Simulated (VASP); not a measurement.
**From an unnamed-code input to VASP: LiVO₃ (distorted cubic perovskite)**

Unnamed-code input

```yaml
crystal:
  lattice:
    - [3.7046, -0.0655, -0.0434]
    - [-0.0655, 3.7566, -0.0415]
    - [-0.0434, -0.0415, 3.5874]
  atoms:
    - { symbol: Li, position: [0.0141, 0.9664, 0.0369] }
    - { symbol: V, position: [0.4624, 0.5173, 0.5284] }
    - { symbol: O, position: [0.4618, 0.4627, 0.9845] }
    - { symbol: O, position: [0.4985, 0.0053, 0.4726] }
    - { symbol: O, position: [0.0267, 0.5067, 0.5434] }
kpoints:
  mp_grid: { grid: [6, 6, 6] }
hamiltonian:
  xc: lda
scf:
  occupations: { method: fermi_dirac, width: 0.02 }
  n_extra_bands: 5
output:
  forces: true
  stress: true
  eigenvalues: true
```

Question: Translate this input to VASP.

Answer: 

INCAR

```
PREC = Accurate
SIGMA = 0.02
NELM = 120
LASPH = .TRUE.
IBRION = -1
ENCUT = 520
GGA = CA
NSW = 0
LWAVE = .FALSE.
EDIFF = 1E-7
LREAL = .FALSE.
LCHARG = .TRUE.
NBANDS = 25
LELF = .TRUE.
ISIF = 2
ISMEAR = -1
```

KPOINTS

```
KPOINTS created by Atomic Simulation Environment
0
Gamma
6 6 6
0 0 0
```

POSCAR

```
Li V  O
 1.0000000000000000
     3.7046000000000001   -0.0655000000000000   -0.0434000000000000
    -0.0655000000000000    3.7566000000000002   -0.0415000000000000
    -0.0434000000000000   -0.0415000000000000    3.5874000000000001
 Li  V   O
   1   1   3
Cartesian
 -0.0126658000000000  3.6279233400000002  0.0916575200000000
  1.6561913299999997  1.8910733799999999  1.8540460500000000
  1.6377501299999999  1.6670741700000000  3.4925511300000003
  1.8258851100000000 -0.0323546700000000  1.6735503900000002
  0.0421404100000000  1.8791692700000002  1.9272063300000000
```

VASP ran with the recommended LDA PAW datasets (34 valence electrons in the cell). Other inputs would serve too.

|  | unnamed code | VASP |
| --- | --- | --- |
| gap between bands v and c on the k mesh | 0.90 eV | 0.88 eV |
| least direct gap on the k mesh | 1.97 eV | 1.95 eV |
| pressure | 5.6 GPa | 7.4 GPa |
| largest force | 3.86 eV/Å | 4.32 eV/Å |

The two codes use different PAW datasets and cutoffs. VASP's cell holds 34 valence electrons and the unnamed code's 34. LDA means the Perdew–Zunger form with relativistic exchange in VASP and the Perdew–Wang form in the unnamed code. The unnamed code's stress includes a Pulay correction; VASP's doesn't.

Time and hardware: the LDA single point behind this (5 atoms in its input) needed 53 s (wall time) on one MPI rank of Intel Xeon 6975P-C. Launch command: `mpirun -np 1 vasp_std`. The host was shared with other jobs, which can slow a run.
